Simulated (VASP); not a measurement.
# NdZrS2 (Immm) in VASP: relaxation of cell and atoms with PBE

Aim: the relaxation of cell and atoms of NdZrS2 with PBE.

All numbers are computed with VASP 6.6.1; they aren't measurements. Logs are shortened: lines on timing, memory, paths and dates and some standing lists are left out, and cuts for length are marked.

**1. The cell of the first run**

It takes space group Immm (No. 71, orthorhombic). The conventional cell has a = 5.141 Å, b = 5.311 Å, c = 7.459 Å, α = 90.00°, β = 90.00°, γ = 90.00°. Nd (site symmetry mmm) has 2 S at 2.57 Å and 2 Zr at 2.66 Å within 3.4 Å. Within 3.4 Å of Zr (site symmetry mmm) lie 2 S at 2.57 Å and 2 Nd at 2.66 Å. S (site symmetry mmm) has 2 Nd at 2.57 Å and 2 S at 2.66 Å within 3.4 Å. Within 3.4 Å of S (site symmetry mmm) lie 2 Zr at 2.57 Å and 2 S at 2.66 Å.

The cell was built from a structure type or drawn by symmetry, and may not be a known phase.

**2. Relaxation of cell and atoms, PBE**

Input file INCAR:

```
ALGO = Normal
EDIFF = 1E-7
EDIFFG = -0.08
ENCUT = 500
GGA = PE
GGA_COMPAT = F
IBRION = 2
ISIF = 3
ISMEAR = 0
LASPH = T
LCHARG = F
LMAXMIX = 6
LREAL = F
LWAVE = F
NELM = 200
NELMIN = 4
NSW = 36
PREC = Accurate
SIGMA = 0.2
```

Input file KPOINTS:

```
k-points
0
Gamma
  5 5 5
```

Input file POSCAR:

```
NdZrS2
1.0
   -2.5706322300      2.6554636300      3.7293827300
    2.5706322300     -2.6554636300      3.7293827300
    2.5706322300      2.6554636300     -3.7293827300
Nd Zr S
1 1 2
Direct
    0.5000000000      0.5000000000      0.0000000000
    0.0000000000      0.5000000000      0.5000000000
    0.5000000000      0.0000000000      0.5000000000
    0.0000000000      0.0000000000      0.0000000000
```

Potentials or basis: VASP PAW PBE potentials, release 64 (Nd_3, Zr_sv, S), 4f in core.

Started as:

```sh
$ cat potpaw_PBE.64/Nd_3/POTCAR potpaw_PBE.64/Zr_sv/POTCAR potpaw_PBE.64/S/POTCAR > POTCAR
$ mpirun -np 1 vasp_std > vasp.out
```

OUTCAR:

```text
EDIFF = 1E-7
   EDIFFG = -0.08
   ENCUT = 500
   GGA = PE
   IBRION = 2
   ISIF = 3
   ISMEAR = 0
   LASPH = T
   LREAL = F
   NELM = 200
   NELMIN = 4
   NSW = 36
   PREC = Accurate

 ion  position               nearest neighbor table
   1  0.500  0.500  0.000-   3 2.57   3 2.57   2 2.66   2 2.66
   2  0.000  0.500  0.500-   4 2.57   4 2.57   1 2.66   1 2.66
   3  0.500  0.000  0.500-   1 2.57   1 2.57   4 2.66   4 2.66
   4  0.000  0.000  0.000-   2 2.57   2 2.57   3 2.66   3 2.66

  LATTYP: Found a body centered orthorhombic cell.
 ALAT       =     5.1412644600
 B/A-ratio  =     1.0330002087
 C/A-ratio  =     1.4507647910

  Lattice vectors:

 A1 = (  -2.5706322300,   2.6554636300,   3.7293827300)
 A2 = (   2.5706322300,  -2.6554636300,   3.7293827300)
 A3 = (   2.5706322300,   2.6554636300,  -3.7293827300)

Analysis of symmetry for initial positions (statically):
=====================================================================
 Subroutine PRICEL returns:
 Original cell was already a primitive cell.

 Routine SETGRP: Setting up the symmetry group for a
 body centered orthorhombic supercell.

 Subroutine GETGRP returns: Found  8 space group operations
 (whereof  8 operations were pure point group operations)
 out of a pool of  8 trial point group operations.

The static configuration has the point symmetry D_2h.

Analysis of symmetry for dynamics (positions and initial velocities):
=====================================================================
 Subroutine PRICEL returns:
 Original cell was already a primitive cell.

 Routine SETGRP: Setting up the symmetry group for a
 body centered orthorhombic supercell.

 Subroutine GETGRP returns: Found  8 space group operations
 (whereof  8 operations were pure point group operations)
 out of a pool of  8 trial point group operations.

The dynamic configuration has the point symmetry D_2h.

 Subroutine INISYM returns: Found  8 space group operations
 (whereof  8 operations are pure point group operations),
 and found     1 'primitive' translations

----------------------------------------------------------------------------------------

                                     Primitive cell

  volume of cell :     101.8304

  direct lattice vectors                    reciprocal lattice vectors
    -2.570632230  2.655463630  3.729382730     0.000000000  0.188291037  0.134070444
     2.570632230 -2.655463630  3.729382730     0.194504680  0.000000000  0.134070444
     2.570632230  2.655463630 -3.729382730     0.194504680  0.188291037  0.000000000

  length of vectors
     5.250517374  5.250517374  5.250517374     0.231145838  0.236234957  0.270713105

[... 104 lines left out ...]
     AMIX_MAG =   1.60;   BMIX_MAG =  1.00
  volume/ion in A,a.u.               =      25.46       171.80
  Fermi-wavevector in a.u.,A,eV,Ry     =   1.146758  2.167058 17.892393  1.315054
  Thomas-Fermi vector in A             =   2.283441
   LORBIT       =      0    0 simple, 1 ext, 2 COOP (PROOUT), +10 PAW based schemes
   GGA     = PE    functional components
   LHFCALC =     F    Hartree Fock is set to
   AEXX    =    0.0000 exact exchange contribution
   IVDW    =     0    specifies the selected vdW correction
   LEPSILON=     F    determine dielectric tensor
   LRPA    =     F    only Hartree local field effects (RPA)
 conjugate gradient relaxation of ions
 non-spin polarized calculation
 Gauss-broadening in eV      SIGMA  =   0.20
  energy-cutoff  :      500.00
  volume of cell :      101.83
 maximum number of plane-waves:      2621
 NGX is ok and might be reduce to    40
   NGX = 19   NGY = 19   NGZ = 19

--------------------------------------- Ionic step        1  -------------------------------------------

 number of electron      34.9999999 magnetization

 Free energy of the ion-electron system (eV)
  ---------------------------------------------------
  ext. energy  EPLUGINS =         0.00000000
  ---------------------------------------------------
  free energy    TOTEN  =       -21.12072353 eV

  energy without entropy =      -21.03916424  energy(sigma->0) =      -21.07994388

------------------------ aborting loop because EDIFF is reached ----------------------------------------

  FORCE on cell =-STRESS in cart. coord.  units (eV):
  Direction    XX          YY          ZZ          XY          YZ          ZX
  --------------------------------------------------------------------------------------
  -------------------------------------------------------------------------------------
  Total        7.7005657     12.4085940     -6.0148832      0.0000000      0.0000000      0.0000000
  in kB      121.1590779    195.2342027    -94.6369052      0.0000000      0.0000000      0.0000000
  external PRESSURE =      73.9187918 kB  Pullay stress =       0.0000000 kB
[... 95 lines left out ...]
  FREE ENERGIE OF THE ION-ELECTRON SYSTEM (eV)
  ---------------------------------------------------
  free  energy   TOTEN  =       -22.3675828268 eV

  energy  without entropy=      -22.2426732950  energy(sigma->0) =      -22.30512806

 E-fermi :   4.3119     XC(G=0):  -9.2170

 val. band max:        4.3053070341   @ k =   0.2000  -0.2000   0.2000
 cond. band min:       4.3299083079   @ k =  -0.4000   0.4000   0.2000
 fundamental gap:      0.0246012739
 Fermi energy:         4.3118917135

 k-point     1 :       0.0000    0.0000    0.0000
  band No.  band energies     occupation
      1     -45.8539      2.00000
      2     -33.9810      2.00000
      3     -23.9628      2.00000
      4     -23.8417      2.00000
      5     -23.6719      2.00000
      6     -15.1493      2.00000
[... 565 lines left out ...]
     20       4.5417      0.10415
     21       5.8306      0.00000

 [... further k-points ...]

[... ionic steps 4 to 10 ...]

--------------------------------------- Ionic step       11  -------------------------------------------

 number of electron      35.0000002 magnetization

------------------------ aborting loop because EDIFF is reached ----------------------------------------
[... 71 lines left out ...]
--------------------------------------- Ionic step       13  -------------------------------------------

 number of electron      35.0000001 magnetization

 Free energy of the ion-electron system (eV)
  ---------------------------------------------------
  ext. energy  EPLUGINS =         0.00000000
  ---------------------------------------------------
  free energy    TOTEN  =       -25.92137324 eV

  energy without entropy =      -25.84413462  energy(sigma->0) =      -25.88275393

 E-fermi :   5.1224     XC(G=0):  -9.5431

 val. band max:        5.1165793476   @ k =  -0.4000   0.2000   0.0000
 cond. band min:       5.1959042370   @ k =   0.2000   0.2000   0.0000
 fundamental gap:      0.0793248894
 Fermi energy:         5.1223537162

 k-point     1 :       0.0000    0.0000    0.0000
  band No.  band energies     occupation
      1     -44.7399      2.00000
      2     -32.7495      2.00000
      3     -22.8074      2.00000
      4     -22.8073      2.00000
      5     -22.6619      2.00000
      6     -14.1152      2.00000
[... 598 lines left out ...]
  FREE ENERGIE OF THE ION-ELECTRON SYSTEM (eV)
  ---------------------------------------------------
  free  energy   TOTEN  =       -25.9213732409 eV

  energy  without entropy=      -25.8441346175  energy(sigma->0) =      -25.88275393

 reached required accuracy - stopping structural energy minimisation
```

OSZICAR:

```text
N       E                     dE             d eps       ncg     rms          rms(c)
DAV:   1     0.283498230715E+03    0.28350E+03   -0.16614E+04  1134   0.145E+03
DAV:   2     0.302026371572E+01   -0.28048E+03   -0.27456E+03  1279   0.374E+02
DAV:   3    -0.214100591672E+02   -0.24430E+02   -0.23835E+02  2008   0.858E+01
[... 175 lines left out ...]
DAV:   4    -0.259212091208E+02   -0.20098E-03   -0.19909E-03  1803   0.199E-01    0.864E-02
DAV:   5    -0.259213164108E+02   -0.10729E-03   -0.58448E-04  1891   0.115E-01    0.730E-02
DAV:   6    -0.259213551775E+02   -0.38767E-04   -0.11723E-04  1682   0.549E-02    0.267E-02
DAV:   7    -0.259213730311E+02   -0.17854E-04   -0.30450E-05  1938   0.298E-02    0.443E-03
DAV:   8    -0.259213731678E+02   -0.13674E-06   -0.90135E-07  1423   0.574E-03    0.209E-03
DAV:   9    -0.259213732409E+02   -0.73101E-07   -0.11424E-07   952   0.212E-03
  13 F= -.25921373E+02 E0= -.25882754E+02  d E =-.259952E-02
```

It took 8.7 min on 1 thread of Intel Xeon Platinum 8488C (Sapphire Rapids), shared host; peak memory 0.28 GiB.

What came out:

| Item | Value |
| --- | --- |
| Free energy | -25.9214 eV |
| Relaxed volume | 26.29 Å³/atom |
| Relaxed cell | a = 5.277 Å, b = 5.277 Å, c = 5.277 Å, α = 119.15°, β = 91.46°, γ = 119.18° |
| Space group after relaxing (to 0.1 Å) | I4/mmm (No. 139) |
| Pressure after relaxing | 0.2 GPa |
| Band gap on the k mesh | zero (an odd number of electrons rules out a gap without spin polarisation) |

Stress tensor (GPa, compression positive):
```
 0.27  0.00  0.00
 0.00 -0.04  0.00
 0.00  0.00  0.41
```

Final structure:
```cif
data_structure
_symmetry_space_group_name_H-M 'P 1'
_symmetry_Int_Tables_number 1
_cell_length_a 5.2767
_cell_length_b 5.2767
_cell_length_c 5.2767
_cell_angle_alpha 119.149
_cell_angle_beta 91.456
_cell_angle_gamma 119.177
_cell_volume 105.17
loop_
_atom_site_label
_atom_site_type_symbol
_atom_site_fract_x
_atom_site_fract_y
_atom_site_fract_z
_atom_site_occupancy
Nd1 Nd 0.50000 0.50000 0.00000 1
Zr1 Zr 0.00000 0.50000 0.50000 1
S1 S 0.50000 0.00000 0.50000 1
S2 S 0.00000 0.00000 0.00000 1
```

Caveat: the electronic state changed during the relaxation; spin-orbit coupling is left out, which moves the levels of the heavy elements; the 4f electrons are frozen in the core, so they carry no moment and show no levels; the run has no spin polarisation. With open d or f shells a metallic result of PBE can be an artefact of self-interaction; +U or a hybrid may open a gap.
